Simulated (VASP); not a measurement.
OSZICAR of a VASP run on Ga₂₆As₂₇:

### OSZICAR
```
...
RMM:   6    -0.203745724837E+03   -0.83361E-04   -0.20147E-04   546   0.246E-02    0.353E-02
RMM:   7    -0.203745736326E+03   -0.11489E-04   -0.37044E-05   379   0.999E-03    0.369E-02
RMM:   8    -0.203745674838E+03    0.61488E-04   -0.10140E-04   494   0.161E-02    0.389E-02
RMM:   9    -0.203745607863E+03    0.66976E-04   -0.23377E-04   561   0.226E-02    0.339E-02
RMM:  10    -0.203745596658E+03    0.11204E-04   -0.16998E-05   334   0.705E-03    0.313E-02
RMM:  11    -0.203745579020E+03    0.17638E-04   -0.54667E-05   441   0.950E-03    0.167E-02
RMM:  12    -0.203745577390E+03    0.16304E-05   -0.17061E-05   336   0.656E-03
   6 F= -.20374558E+03 E0= -.20372574E+03  d E =-.113849E-01  mag=     1.0000
       N       E                     dE             d eps       ncg     rms          rms(c)
DAV:   1    -0.203745734502E+03   -0.15548E-03   -0.19674E-02   576   0.282E-01    0.577E-02
RMM:   2    -0.203745822786E+03   -0.88284E-04   -0.12346E-03   536   0.703E-02    0.268E-02
RMM:   3    -0.203745831320E+03   -0.85339E-05   -0.20455E-04   552   0.285E-02    0.168E-02
RMM:   4    -0.203745829067E+03    0.22531E-05   -0.33987E-05   380   0.115E-02
   7 F= -.20374583E+03 E0= -.20372576E+03  d E =-.116366E-01  mag=     1.0000
       N       E                     dE             d eps       ncg     rms          rms(c)
DAV:   1    -0.203748641183E+03   -0.28099E-02   -0.14813E-01   560   0.725E-01    0.118E-01
RMM:   2    -0.203749279094E+03   -0.63791E-03   -0.78066E-03   536   0.164E-01    0.423E-02
RMM:   3    -0.203749411353E+03   -0.13226E-03   -0.13577E-03   569   0.672E-02    0.374E-02
RMM:   4    -0.203749416924E+03   -0.55716E-05   -0.19475E-04   542   0.259E-02    0.264E-02
RMM:   5    -0.203749411481E+03    0.54432E-05   -0.64637E-05   446   0.148E-02
   8 F= -.20374941E+03 E0= -.20373026E+03  d E =-.358241E-02  mag=     1.0000
       N       E                     dE             d eps       ncg     rms          rms(c)
DAV:   1    -0.203749577372E+03   -0.16045E-03   -0.17217E-01   568   0.782E-01    0.126E-01
RMM:   2    -0.203750335957E+03   -0.75858E-03   -0.91238E-03   536   0.178E-01    0.473E-02
RMM:   3    -0.203750506543E+03   -0.17059E-03   -0.16441E-03   572   0.735E-02    0.421E-02
RMM:   4    -0.203750516681E+03   -0.10138E-04   -0.23647E-04   556   0.282E-02    0.303E-02
RMM:   5    -0.203750514703E+03    0.19774E-05   -0.82540E-05   482   0.167E-02
   9 F= -.20375051E+03 E0= -.20373239E+03  d E =-.468564E-02  mag=     1.0000
       N       E                     dE             d eps       ncg     rms          rms(c)
DAV:   1    -0.203751630666E+03   -0.11140E-02   -0.25115E-01   560   0.891E-01    0.131E-01
RMM:   2    -0.203752895587E+03   -0.12649E-02   -0.13773E-02   536   0.205E-01    0.509E-02
RMM:   3    -0.203753193668E+03   -0.29808E-03   -0.25908E-03   584   0.853E-02    0.454E-02
RMM:   4    -0.203753234781E+03   -0.41114E-04   -0.36216E-04   567   0.331E-02    0.393E-02
RMM:   5    -0.203753299677E+03   -0.64896E-04   -0.19221E-04   521   0.239E-02    0.368E-02
RMM:   6    -0.203753395110E+03   -0.95433E-04   -0.13274E-04   490   0.179E-02    0.425E-02
RMM:   7    -0.203753241902E+03    0.15321E-03   -0.23305E-04   542   0.248E-02    0.310E-02
RMM:   8    -0.203753131693E+03    0.11021E-03   -0.60391E-04   608   0.381E-02    0.126E-02
RMM:   9    -0.203753128481E+03    0.32117E-05   -0.32756E-05   374   0.985E-03
  10 F= -.20375313E+03 E0= -.20373570E+03  d E =-.261378E-02  mag=     1.0000
       N       E                     dE             d eps       ncg     rms          rms(c)
DAV:   1    -0.203753020202E+03    0.11149E-03   -0.84899E-02   560   0.516E-01    0.754E-02
RMM:   2    -0.203753449441E+03   -0.42924E-03   -0.46898E-03   536   0.119E-01    0.281E-02
RMM:   3    -0.203753539248E+03   -0.89807E-04   -0.85619E-04   582   0.492E-02    0.231E-02
RMM:   4    -0.203753542403E+03   -0.31549E-05   -0.11318E-04   447   0.189E-02    0.169E-02
RMM:   5    -0.203753537813E+03    0.45894E-05   -0.39654E-05   399   0.111E-02
  11 F= -.20375354E+03 E0= -.20373644E+03  d E =-.302311E-02  mag=     1.0000
       N       E                     dE             d eps       ncg     rms          rms(c)
DAV:   1    -0.203754314392E+03   -0.77199E-03   -0.14369E-01   560   0.707E-01    0.106E-01
RMM:   2    -0.203755034058E+03   -0.71967E-03   -0.81709E-03   536   0.166E-01    0.382E-02
RMM:   3    -0.203755191862E+03   -0.15780E-03   -0.15133E-03   578   0.689E-02    0.300E-02
RMM:   4    -0.203755199994E+03   -0.81321E-05   -0.19052E-04   545   0.266E-02    0.206E-02
RMM:   5    -0.203755207770E+03   -0.77756E-05   -0.75224E-05   464   0.161E-02
  12 F= -.20375521E+03 E0= -.20373849E+03  d E =-.166996E-02  mag=     1.0000
       N       E                     dE             d eps       ncg     rms          rms(c)
DAV:   1    -0.203755177670E+03    0.22324E-04   -0.44607E-02   592   0.394E-01    0.607E-02
RMM:   2    -0.203755423387E+03   -0.24572E-03   -0.26083E-03   536   0.939E-02    0.276E-02
RMM:   3    -0.203755501911E+03   -0.78525E-04   -0.52889E-04   576   0.404E-02    0.270E-02
RMM:   4    -0.203755536686E+03   -0.34774E-04   -0.92017E-05   448   0.173E-02    0.276E-02
RMM:   5    -0.203755570469E+03   -0.33783E-04   -0.43335E-05   383   0.106E-02    0.302E-02
RMM:   6    -0.203755526756E+03    0.43713E-04   -0.32844E-05   361   0.989E-03    0.272E-02
RMM:   7    -0.203755432594E+03    0.94162E-04   -0.41874E-04   575   0.315E-02    0.123E-02
RMM:   8    -0.203755424669E+03    0.79255E-05   -0.91109E-05   462   0.145E-02
  13 F= -.20375542E+03 E0= -.20373891E+03  d E =-.188686E-02  mag=     1.0000
       N       E                     dE             d eps       ncg     rms          rms(c)
DAV:   1    -0.203756027667E+03   -0.59507E-03   -0.12999E-01   536   0.660E-01    0.974E-02
RMM:   2    -0.203756598947E+03   -0.57128E-03   -0.67907E-03   536   0.150E-01    0.410E-02
RMM:   3    -0.203756734619E+03   -0.13567E-03   -0.13010E-03   581   0.619E-02    0.329E-02
RMM:   4    -0.203756738619E+03   -0.40007E-05   -0.15981E-04   512   0.230E-02    0.231E-02
RMM:   5    -0.203756730785E+03    0.78341E-05   -0.60765E-05   437   0.141E-02
  14 F= -.20375673E+03 E0= -.20374080E+03  d E =-.130612E-02  mag=     1.0000
       N       E                     dE             d eps       ncg     rms          rms(c)
DAV:   1    -0.203756638353E+03    0.10027E-03   -0.60178E-02   592   0.449E-01    0.671E-02
RMM:   2    -0.203756904408E+03   -0.26605E-03   -0.31857E-03   536   0.103E-01    0.286E-02
RMM:   3    -0.203756972545E+03   -0.68137E-04   -0.63610E-04   584   0.429E-02    0.227E-02
RMM:   4    -0.203756975498E+03   -0.29529E-05   -0.75495E-05   418   0.159E-02
  15 F= -.20375698E+03 E0= -.20374142E+03  d E =-.155083E-02  mag=     1.0000
       N       E                     dE             d eps       ncg     rms          rms(c)
DAV:   1    -0.203757587407E+03   -0.61486E-03   -0.10060E-01   548   0.560E-01    0.719E-02
RMM:   2    -0.203758055011E+03   -0.46760E-03   -0.50599E-03   536   0.122E-01    0.344E-02
RMM:   3    -0.203758167120E+03   -0.11211E-03   -0.10358E-03   587   0.515E-02    0.286E-02
RMM:   4    -0.203758171532E+03   -0.44123E-05   -0.12111E-04   452   0.193E-02    0.213E-02
RMM:   5    -0.203758166872E+03    0.46603E-05   -0.56240E-05   424   0.128E-02
  16 F= -.20375817E+03 E0= -.20374310E+03  d E =-.119137E-02  mag=     1.0000
       N       E                     dE             d eps       ncg     rms          rms(c)
DAV:   1    -0.203753294505E+03    0.48770E-02   -0.91493E-01   548   0.168E+00    0.221E-01
RMM:   2    -0.203757597357E+03   -0.43029E-02   -0.46595E-02   536   0.370E-01    0.979E-02
RMM:   3    -0.203758600642E+03   -0.10033E-02   -0.92656E-03   586   0.155E-01    0.778E-02
RMM:   4    -0.203758631465E+03   -0.30823E-04   -0.10557E-03   573   0.578E-02    0.558E-02
RMM:   5    -0.203758583845E+03    0.47621E-04   -0.38067E-04   541   0.343E-02    0.222E-02
RMM:   6    -0.203758595803E+03   -0.11959E-04   -0.10207E-04   474   0.177E-02    0.109E-02
RMM:   7    -0.203758594516E+03    0.12875E-05   -0.18828E-05   348   0.726E-03
  17 F= -.20375859E+03 E0= -.20374456E+03  d E =-.161902E-02  mag=     1.0000
       N       E                     dE             d eps       ncg     rms          rms(c)
DAV:   1    -0.203758118705E+03    0.47710E-03   -0.16639E-01   536   0.718E-01    0.918E-02
RMM:   2    -0.203758877983E+03   -0.75928E-03   -0.82168E-03   536   0.155E-01    0.416E-02
RMM:   3    -0.203759060441E+03   -0.18246E-03   -0.16420E-03   585   0.647E-02    0.350E-02
RMM:   4    -0.203759070797E+03   -0.10356E-04   -0.18235E-04   495   0.240E-02    0.265E-02
RMM:   5    -0.203759077729E+03   -0.69325E-05   -0.10641E-04   481   0.172E-02    0.153E-02
RMM:   6    -0.203759095660E+03   -0.17931E-04   -0.39334E-05   380   0.103E-02    0.148E-02
RMM:   7    -0.203759100214E+03   -0.45536E-05   -0.67871E-06   283   0.414E-03
  18 F= -.20375910E+03 E0= -.20374470E+03  d E =-.212472E-02  mag=     1.0000
       N       E                     dE             d eps       ncg     rms          rms(c)
DAV:   1    -0.203759021723E+03    0.73937E-04   -0.20714E-01   536   0.812E-01    0.111E-01
RMM:   2    -0.203760078003E+03   -0.10563E-02   -0.11429E-02   536   0.186E-01    0.463E-02
RMM:   3    -0.203760308201E+03   -0.23020E-03   -0.22307E-03   587   0.769E-02    0.388E-02
RMM:   4    -0.203760317358E+03   -0.91569E-05   -0.25094E-04   544   0.290E-02    0.295E-02
RMM:   5    -0.203760325054E+03   -0.76963E-05   -0.12506E-04   504   0.197E-02    0.188E-02
RMM:   6    -0.203760354147E+03   -0.29094E-04   -0.69694E-05   433   0.134E-02    0.188E-02
RMM:   7    -0.203760360332E+03   -0.61846E-05   -0.11381E-05   330   0.521E-03
  19 F= -.20376036E+03 E0= -.20374650E+03  d E =-.126012E-02  mag=     1.0000
```

Question: Which electronic solver shows in the log?

Answer: Each ionic step opens with blocked Davidson (DAV) and then goes on with RMM-DIIS (RMM), the pattern of ALGO = Fast. The INCAR had ALGO = Fast.

Question: How was spin treated?

Answer: Collinear spin (ISPIN = 2): the summary line carries one mag value, 1.00 μB in the cell.

Question: Can the final energy be trusted as converged?

Answer: The calculation finished and met its thresholds. It stopped with EDIFF = 1E-5, NELM = 100, NSW = 60 and EDIFFG = -0.03 after 19 ionic steps (PBE GGA, plane waves, VASP's PBE PAW potentials (set 64)). The supercell is sampled at Γ alone, which is coarse: total energies, pressure and levels can be off, energies of defects by several tenths of an eV. The run has a spin-polarised start.

The cell is a supercell of zinc-blende GaAs with one neutral Ga vacancy, relaxed at fixed lattice vectors. The total moment is imposed (NUPDOWN), so this need not be the lowest spin state.
